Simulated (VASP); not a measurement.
Calculation: PBE GGA, VASP's PBE PAW potentials (set 64) (plane waves; VASP).

The input files of a VASP run:

File KPOINTS:
```
Automatic mesh
0
Gamma
6 6 6
0 0 0
```

POSCAR:
```
Mg2Ge
1
    0.0000000000     3.2034967181     3.2034967181
    3.2034967181     0.0000000000     3.2034967181
    3.2034967181     3.2034967181     0.0000000000
Mg Ge
2 1
Direct
  0.2500000000   0.2500000000   0.2500000000
  0.7500000000   0.7500000000   0.7500000000
  0.0000000000   0.0000000000   0.0000000000
```

### INCAR
```
SYSTEM = Mg2Ge
PREC = Accurate
ENCUT = 500
EDIFF = 1E-6
NELM = 100
ALGO = Normal
LREAL = .FALSE.
LASPH = .TRUE.
ISMEAR = 0
SIGMA = 0.05
GGA = PE
LMAXMIX = 4
LWAVE = .FALSE.
LCHARG = .FALSE.
IBRION = 2
ISIF = 3
NSW = 40
EDIFFG = -0.02
```

POTCAR, in this order: Mg Ge_d (PBE.64 set). Program: vasp_std.

Task: What will the output report for the number of irreducible k-points (NKPTS), largest plane-wave count, number of space-group operations, FFT grid (NGX, NGY, NGZ)?

Result: 
| Property | Result |
|---|---|
| number of irreducible k-points (NKPTS) | 16 |
| largest plane-wave count | 1687 |
| number of space-group operations | 48 |
| FFT grid (NGX, NGY, NGZ) | 36 × 36 × 36 |

The compound is Mg2Ge in the antifluorite structure. It was relaxed first.
